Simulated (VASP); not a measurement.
These are PBE GGA, VASP's PBE PAW potentials (set 64) (plane waves; VASP) values and carry that method's errors.

VASP ran on this input.

INCAR:
```
SYSTEM=MgI2
PREC=Accurate; ENCUT=300; LREAL=F
LASPH=T
EDIFF=1E-6; NELM=100; ALGO=Normal
LMAXMIX=4
ISMEAR=0; SIGMA=0.01
GGA=PE
ISIF=2
LWAVE=F; LCHARG=F
```

POSCAR:
```
MgI2
1
    4.1524640000     0.0000000000     0.0000000000
   -2.0762320000     3.5961390000     0.0000000000
    0.0000000000     0.0000000000     7.0325410000
Mg I
1 2
Direct
  0.0000000000   0.0000000000   0.0000000000
  0.3333330000   0.6666670000   0.2340800000
  0.6666670000   0.3333330000   0.7659200000
```

### KPOINTS
```
Automatic mesh
0
Gamma
7 7 4
0 0 0
```

POTCAR, in this order: Mg I (PBE.64 set). Program: vasp_std.

The run wrote:

**OSZICAR**
```
       N       E                     dE             d eps       ncg     rms          rms(c)
DAV:   1     0.609307925927E+02    0.60931E+02   -0.43459E+03   680   0.661E+02
DAV:   2    -0.333487924675E+01   -0.64266E+02   -0.60377E+02   944   0.130E+02
DAV:   3    -0.776692177720E+01   -0.44320E+01   -0.44192E+01   860   0.403E+01
DAV:   4    -0.785173252363E+01   -0.84811E-01   -0.84799E-01   904   0.708E+00
DAV:   5    -0.785278739473E+01   -0.10549E-02   -0.10549E-02   852   0.717E-01    0.402E+00
DAV:   6    -0.773143864491E+01    0.12135E+00   -0.14579E-01   724   0.208E+00    0.276E+00
DAV:   7    -0.770884215372E+01    0.22596E-01   -0.14393E-01   756   0.213E+00    0.723E-01
DAV:   8    -0.770698775945E+01    0.18544E-02   -0.10131E-02   752   0.605E-01    0.229E-01
DAV:   9    -0.770713226534E+01   -0.14451E-03   -0.87711E-04   844   0.215E-01    0.930E-02
DAV:  10    -0.770712037825E+01    0.11887E-04   -0.28186E-05   792   0.447E-02    0.380E-02
DAV:  11    -0.770712788637E+01   -0.75081E-05   -0.17974E-05   744   0.311E-02    0.291E-02
DAV:  12    -0.770712829286E+01   -0.40649E-06   -0.10669E-06   616   0.645E-03
   1 F= -.77071283E+01 E0= -.77071283E+01  d E =-.579201E-41
```

### OUTCAR
```
------------------------ aborting loop because EDIFF is reached ----------------------------------------
  FORCE on cell =-STRESS in cart. coord.  units (eV):
  Direction    XX          YY          ZZ          XY          YZ          ZX
  --------------------------------------------------------------------------------------
  Total        0.8176119      0.8176118      0.9878771      0.0000000      0.0000000     -0.0000000
  in kB       12.4739262     12.4739240     15.0715827      0.0000000      0.0000000     -0.0000000
  external PRESSURE =      13.3398110 kB  Pullay stress =       0.0000000 kB
  volume of cell :      105.02
      direct lattice vectors                 reciprocal lattice vectors
     4.152464000  0.000000000  0.000000000     0.240820872  0.139038007  0.000000000
    -2.076232000  3.596139000  0.000000000     0.000000000  0.278076014  0.000000000
     0.000000000  0.000000000  7.032541000     0.000000000  0.000000000  0.142196114
 POSITION                                       TOTAL-FORCE (eV/Angst)
 -----------------------------------------------------------------------------------
      0.00000      0.00000      0.00000         0.000000      0.000000      0.000000
     -0.00000      2.39743      1.64618        -0.000000      0.000000      0.167004
      2.07623      1.19871      5.38636        -0.000000      0.000000     -0.167004
 -----------------------------------------------------------------------------------
    total drift:                                0.000000      0.000000      0.000000
  FREE ENERGIE OF THE ION-ELECTRON SYSTEM (eV)
  ---------------------------------------------------
  free  energy   TOTEN  =        -7.7071282929 eV

  energy  without entropy=       -7.7071282929  energy(sigma->0) =       -7.70712829
```
(Selected blocks of OUTCAR.)

The structure comes from a computed database's MgI2 entry, with its cell scaled, so the pressure isn't that of the entry's own cell; how it stands against other phases isn't given here. The cell was not relaxed at this level.
